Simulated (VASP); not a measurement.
# LaP (Pm-3m) in VASP: further runs

Runs on LaP. Level: PBEsol. Tasks: single point.

Program: VASP 6.6.1. These are calculated values, not measurements. Logs are shortened: lines on timing, memory, paths and dates and some standing lists are left out, and cuts for length are marked.

### Step 1. The cell of the first run

The structure is cubic, space group Pm-3m (No. 221). The conventional cell has a = 3.588 Å, b = 3.588 Å, c = 3.588 Å, α = 90.00°, β = 90.00°, γ = 90.00°. Within 4.1 Å of La (site symmetry m-3m) lie 8 P at 3.11 Å and 6 La at 3.59 Å. P (site symmetry m-3m) has 8 La at 3.11 Å and 6 P at 3.59 Å within 4.1 Å.

### Step 2. Single point, PBEsol

Contents of INCAR:

```
  PREC = Accurate
  ENCUT = 520
  EDIFF = 1E-6
  ISMEAR = 0
  SIGMA = 0.05
  LREAL = False
  LASPH = True
  NELM = 100
  ALGO = Normal
  ISIF = 2
  LWAVE = False
  LCHARG = True
  GGA = PS
  LELF = True
  LVHAR = True
  NBANDS = 15
```

Contents of KPOINTS:

```
Automatic mesh
0
Gamma
  10 10 10
```

Contents of POSCAR:

```
LaP
1.0
    3.5882746214      0.0000000000      0.0000000000
    0.0000000000      3.5882746214      0.0000000000
    0.0000000000      0.0000000000      3.5882746214
La P
1 1
Direct
    0.0000000000      0.0000000000      0.0000000000
    0.5000000000      0.5000000000      0.5000000000
```

Potentials or basis: VASP PAW PBE potentials, release 64 (La, P).

Launch:

```bash
cat potpaw_PBE.64/La/POTCAR potpaw_PBE.64/P/POTCAR > POTCAR
mpirun -np 1 vasp_std > vasp.out
```

OUTCAR:

```text
PREC = Accurate
   ENCUT = 520
   EDIFF = 1E-6
   ISMEAR = 0
   LREAL = False
   LASPH = True
   NELM = 100
   ISIF = 2
   GGA = PS

 ion  position               nearest neighbor table
   1  0.000  0.000  0.000-   2 3.11   2 3.11   2 3.11   2 3.11   2 3.11   2 3.11   2 3.11   2 3.11

   2  0.500  0.500  0.500-   1 3.11   1 3.11   1 3.11   1 3.11   1 3.11   1 3.11   1 3.11   1 3.11

  LATTYP: Found a simple cubic cell.
 ALAT       =     3.5882746214

  Lattice vectors:

 A1 = (   3.5882746214,   0.0000000000,   0.0000000000)
 A2 = (   0.0000000000,   3.5882746214,   0.0000000000)
 A3 = (   0.0000000000,   0.0000000000,   3.5882746214)

Analysis of symmetry for initial positions (statically):
=====================================================================
 Subroutine PRICEL returns:
 Original cell was already a primitive cell.

 Routine SETGRP: Setting up the symmetry group for a
 simple cubic supercell.

 Subroutine GETGRP returns: Found 48 space group operations
 (whereof 48 operations were pure point group operations)
 out of a pool of 48 trial point group operations.

The static configuration has the point symmetry O_h .

Analysis of symmetry for dynamics (positions and initial velocities):
=====================================================================
 Subroutine PRICEL returns:
 Original cell was already a primitive cell.

 Routine SETGRP: Setting up the symmetry group for a
 simple cubic supercell.

 Subroutine GETGRP returns: Found 48 space group operations
 (whereof 48 operations were pure point group operations)
 out of a pool of 48 trial point group operations.

The dynamic configuration has the point symmetry O_h .

 Subroutine INISYM returns: Found 48 space group operations
 (whereof 48 operations are pure point group operations),
 and found     1 'primitive' translations

----------------------------------------------------------------------------------------

                                     Primitive cell

  volume of cell :      46.2016

  direct lattice vectors                    reciprocal lattice vectors
     3.588274621  0.000000000  0.000000000     0.278685470  0.000000000  0.000000000
     0.000000000  3.588274621  0.000000000     0.000000000  0.278685470  0.000000000
     0.000000000  0.000000000  3.588274621     0.000000000  0.000000000  0.278685470

  length of vectors
     3.588274621  3.588274621  3.588274621     0.278685470  0.278685470  0.278685470

  position of ions in fractional coordinates (direct lattice)
[... 8 lines left out ...]
----------------------------------------------------------------------------------------

 KPOINTS: Automatic mesh

Automatic generation of k-mesh.
 Grid dimensions read from file:
 generate k-points for:   10   10   10

 Generating k-lattice:

  Cartesian coordinates                     Fractional coordinates (reciprocal lattice)
     0.027868547  0.000000000  0.000000000     0.100000000  0.000000000  0.000000000
     0.000000000  0.027868547  0.000000000     0.000000000  0.100000000  0.000000000
     0.000000000  0.000000000  0.027868547     0.000000000  0.000000000  0.100000000

  Length of vectors
     0.027868547  0.027868547  0.027868547

  Shift w.r.t. Gamma in fractional coordinates (k-lattice)
     0.000000000  0.000000000  0.000000000

 Subroutine IBZKPT returns following result:
 ===========================================

 Found     56 irreducible k-points:

 Following reciprocal coordinates:
            Coordinates               Weight
  0.000000  0.000000  0.000000      1.000000
  0.100000  0.000000  0.000000      6.000000
  0.200000  0.000000  0.000000      6.000000
  0.300000  0.000000  0.000000      6.000000
  0.400000  0.000000  0.000000      6.000000
  0.500000  0.000000  0.000000      3.000000
[... 16 lines left out ...]
  0.200000  0.100000  0.100000     24.000000
  0.300000  0.100000  0.100000     24.000000
 [... further k-points ...]
   k-points           NKPTS =     56   k-points in BZ     NKDIM =     56   number of bands    NBANDS=     15
   number of dos      NEDOS =    301   number of ions     NIONS =      2
   total plane-waves  NPLWV =  21952
   dimension x,y,z NGX =    28 NGY =   28 NGZ =   28
   dimension x,y,z NGXF=    56 NGYF=   56 NGZF=   56
   ions per type =               1   1
   NGX,Y,Z   is equivalent  to a cutoff of  12.97, 12.97, 12.97 a.u.
   NGXF,Y,Z  is equivalent  to a cutoff of  25.94, 25.94, 25.94 a.u.
 SYSTEM =  unknown system
   PREC   = accura    normal or accurate (medium, high low for compatibility)
   ISTART =      0    job   : 0-new  1-cont  2-samecut
   ICHARG =      2    charge: 1-file 2-atom 10-const
   ISPIN  =      1    spin polarized calculation?
   LNONCOLLINEAR =      F non collinear calculations
   LSORBIT =      F    spin-orbit coupling
   LASPH  =      T    aspherical Exc in radial PAW
   ENCUT  =  520.0 eV  38.22 Ry    6.18 a.u.   6.67  6.67  6.67*2*pi/ulx,y,z
   NELM   =    100;   NELMIN=  2; NELMDL= -5     # of ELM steps
   EDIFF  = 0.1E-05   stopping-criterion for ELM
   LREAL  =      F    real-space projection
[... 7 lines left out ...]
   TEBEG  =    0.0;   TEEND  =   0.0 temperature during run
   PSTRESS=    0.0 pullay stress
   NELECT =      16.0000    total number of electrons
   NUPDOWN=      -1.0000    fix difference up-down
   EMIN   =  10.00;   EMAX   =-10.00  energy-range for DOS
   EFERMI =   0.00;   METHOD = LEGACY
   ISMEAR =     0;   SIGMA  =   0.05  broadening in eV -4-tet -1-fermi 0-gaus
   EFERMI_NEDOS =   21; number of points for ismear=-14 and -15
   IALGO  =     38    algorithm
   IMIX   =      4    mixing-type and parameters
     AMIX     =   0.40;   BMIX     =  1.00
     AMIX_MAG =   1.60;   BMIX_MAG =  1.00
  volume/ion in A,a.u.               =      23.10       155.89
  Fermi-wavevector in a.u.,A,eV,Ry     =   1.149642  2.172508 17.982492  1.321676
  Thomas-Fermi vector in A             =   2.286310
   LORBIT       =      0    0 simple, 1 ext, 2 COOP (PROOUT), +10 PAW based schemes
   GGA     = PS    functional components
   LHFCALC =     F    Hartree Fock is set to
   AEXX    =    0.0000 exact exchange contribution
   IVDW    =     0    specifies the selected vdW correction
   LEPSILON=     F    determine dielectric tensor
   LRPA    =     F    only Hartree local field effects (RPA)
 non-spin polarized calculation
 Gauss-broadening in eV      SIGMA  =   0.05
  energy-cutoff  :      520.00
  volume of cell :       46.20
 maximum number of plane-waves:      1267
 NGX is ok and might be reduce to    28
   NGX = 13   NGY = 13   NGZ = 13

 number of electron      16.0000000 magnetization

 Free energy of the ion-electron system (eV)
  ---------------------------------------------------
  ext. energy  EPLUGINS =         0.00000000
  ---------------------------------------------------
  free energy    TOTEN  =       -13.57315565 eV

  energy without entropy =      -13.57193782  energy(sigma->0) =      -13.57254673

 E-fermi :   8.8435     XC(G=0): -10.6913

 val. band max:        8.8292254184   @ k =   0.2000   0.1000   0.0000
 cond. band min:       8.8623411081   @ k =   0.4000   0.4000   0.0000
 fundamental gap:      0.0331156898
 Fermi energy:         8.8434861359

 k-point     1 :       0.0000    0.0000    0.0000
  band No.  band energies     occupation
      1     -23.5556      2.00000
      2      -6.8087      2.00000
      3      -6.8087      2.00000
      4      -6.8087      2.00000
      5      -1.3635      2.00000
      6       7.8928      2.00000
      7       7.8928      2.00000
      8       9.0968      0.00000
      9       9.0968      0.00000
     10       9.0968      0.00000
     11      11.3710      0.00000
     12      11.3710      0.00000
     13      11.3710      0.00000
     14      11.7203      0.00000
     15      12.3245      0.00000

 k-point     2 :       0.1000    0.0000    0.0000
  band No.  band energies     occupation
      1     -23.5445      2.00000
      2      -6.9674      2.00000
      3      -6.7953      2.00000
      4      -6.7953      2.00000
      5      -1.1975      2.00000
      6       7.6857      2.00000
      7       7.9685      2.00000
      8       8.9812      0.00010
      9       8.9812      0.00010
     10       9.1451      0.00000
     11      11.3316      0.00000
     12      11.3650      0.00000
     13      11.3650      0.00000
     14      11.6976      0.00000
     15      12.1730      0.00000

 k-point     3 :       0.2000    0.0000    0.0000
  band No.  band energies     occupation
      1     -23.5150      2.00000
      2      -7.3477      2.00000
      3      -6.7598      2.00000
      4      -6.7598      2.00000
      5      -0.7731      2.00000
      6       6.8549      2.00000
      7       8.1865      2.00000
      8       8.6765      2.00000
      9       8.6765      2.00000
     10       9.7580      0.00000
     11      11.2081      0.00000
     12      11.3538      0.00000
     13      11.3538      0.00000
     14      11.6434      0.00000
     15      11.9717      0.00000
[... 343 lines left out ...]
 k-point    23 :       0.2000    0.1000    0.1000
  band No.  band energies     occupation
      1     -23.4931      2.00000
      2      -7.3129      2.00000
      3      -6.9057      2.00000
      4      -6.8645      2.00000
      5      -0.5716      2.00000
      6       6.9259      2.00000
      7       7.7547      2.00000
      8       8.1933      2.00000
      9       9.2093      0.00000
     10       9.9954      0.00000
     11      11.2426      0.00000
     12      11.2894      0.00000
     13      11.4195      0.00000
     14      11.5819      0.00000
     15      11.9065      0.00000

 k-point    24 :       0.3000    0.1000    0.1000
  band No.  band energies     occupation
      1     -23.4566      2.00000
      2      -7.7138      2.00000
      3      -6.8524      2.00000
      4      -6.8170      2.00000
      5      -0.1556      2.00000
      6       5.9781      2.00000
      7       7.6034      2.00000
      8       8.3268      2.00000
      9       9.1749      0.00000
     10      10.6970      0.00000
     11      11.1616      0.00000
     12      11.2227      0.00000
     13      11.4107      0.00000
     14      11.5434      0.00000
     15      11.8426      0.00000

 [... further k-points ...]

------------------------ aborting loop because EDIFF is reached ----------------------------------------

  FORCE on cell =-STRESS in cart. coord.  units (eV):
  Direction    XX          YY          ZZ          XY          YZ          ZX
  --------------------------------------------------------------------------------------
  -------------------------------------------------------------------------------------
  Total       -0.0073141     -0.0073141     -0.0073141     -0.0000000     -0.0000000      0.0000000
  in kB       -0.2536396     -0.2536396     -0.2536396     -0.0000000     -0.0000000      0.0000000
  external PRESSURE =      -0.2536396 kB  Pullay stress =       0.0000000 kB

 VOLUME and BASIS-vectors are now :
 -----------------------------------------------------------------------------
  energy-cutoff  :      520.00
  volume of cell :       46.20
      direct lattice vectors                 reciprocal lattice vectors
     3.588274621  0.000000000  0.000000000     0.278685470  0.000000000  0.000000000
     0.000000000  3.588274621  0.000000000     0.000000000  0.278685470  0.000000000
     0.000000000  0.000000000  3.588274621     0.000000000  0.000000000  0.278685470

 POSITION                                       TOTAL-FORCE (eV/Angst)
 -----------------------------------------------------------------------------------
      0.00000      0.00000      0.00000         0.000000      0.000000      0.000000
      1.79414      1.79414      1.79414         0.000000      0.000000      0.000000
 -----------------------------------------------------------------------------------
    total drift:                               -0.000000      0.000000      0.000000

  FREE ENERGIE OF THE ION-ELECTRON SYSTEM (eV)
  ---------------------------------------------------
  free  energy   TOTEN  =       -13.5731556512 eV

  energy  without entropy=      -13.5719378180  energy(sigma->0) =      -13.57254673
```

Run time: 54 s. Hardware: 1 thread of AMD EPYC 7R13, shared host; peak memory 0.17 GiB.

What came out:

```yaml
Free_energy: -13.5732 eV
Pressure: 0.0 GPa
Band_gap_on_the_k_mesh: zero (band 8 reaches 9.10 eV, above the bottom of band 9 at 8.51 eV)
```

Levels at points of the mesh, in eV from the Fermi level:
| k point | band 6 | band 7 | band 8 | band 9 | band 10 | band 11 |
| --- | --- | --- | --- | --- | --- | --- |
| (0.00, 0.00, 0.00) | -0.95 | -0.95 | 0.25 | 0.25 | 0.25 | 2.53 |
| (0.50, 0.00, 0.00) | -4.21 | -0.93 | -0.93 | 0.20 | 1.74 | 2.37 |
| (0.50, 0.50, 0.00) | -1.76 | -1.76 | 0.05 | 0.34 | 2.34 | 2.34 |
| (0.50, 0.50, 0.50) | -4.14 | -4.14 | -4.14 | 2.57 | 2.57 | 2.57 |

Caveat: the PAW data sets were made with another functional, which shifts forces and pressure a little; spin-orbit coupling is left out, which moves the levels of the heavy elements.

### Step 3. Single point, PBEsol (volume scaled by 1.040)

Contents of INCAR:

```
PREC = Accurate ; ENCUT = 520
EDIFF = 1E-7 ; ISMEAR = 0
SIGMA = 0.05 ; LREAL = False
LASPH = True ; NELM = 100
ALGO = Normal ; ISIF = 2
LWAVE = False ; LCHARG = False
GGA = PS ; NBANDS = 15
```

KPOINTS is that of step 2.

Contents of POSCAR:

```
LaP
1.0
    3.6354941762      0.0000000000      0.0000000000
    0.0000000000      3.6354941762      0.0000000000
    0.0000000000      0.0000000000      3.6354941762
La P
1 1
Direct
    0.0000000000      0.0000000000      0.0000000000
    0.5000000000      0.5000000000      0.5000000000
```

Potentials or basis: VASP PAW PBE potentials, release 64 (La, P).

Launch:

```bash
cat potpaw_PBE.64/La/POTCAR potpaw_PBE.64/P/POTCAR > POTCAR
mpirun -np 1 vasp_std > vasp.out
```

Run time: 62 s. Hardware: 1 thread of AMD EPYC 7R13, shared host; peak memory 0.17 GiB.

Results (log left out):

```
Free energy            : -13.5557 eV
Pressure               : -3.0 GPa
Band gap on the k mesh : zero (band 8 reaches 8.62 eV, above the bottom of band 9 at 8.15 eV)
```

Levels at points of the mesh, in eV from the Fermi level:
```csv
k point,band 5,band 6,band 7,band 8,band 9,band 10,band 11,band 12
"(0.00, 0.00, 0.00)",-10.10,-0.87,-0.87,0.20,0.20,0.20,2.39,2.39
"(0.50, 0.00, 0.00)",-8.42,-4.12,-0.90,-0.90,0.22,1.69,2.24,2.38
"(0.50, 0.50, 0.00)",-9.13,-1.79,-1.79,0.04,0.32,2.30,2.30,2.33
"(0.50, 0.50, 0.50)",-8.04,-3.97,-3.97,-3.97,2.42,2.42,2.42,2.75
```

Caveat: the PAW data sets were made with another functional, which shifts forces and pressure a little; spin-orbit coupling is left out, which moves the levels of the heavy elements.
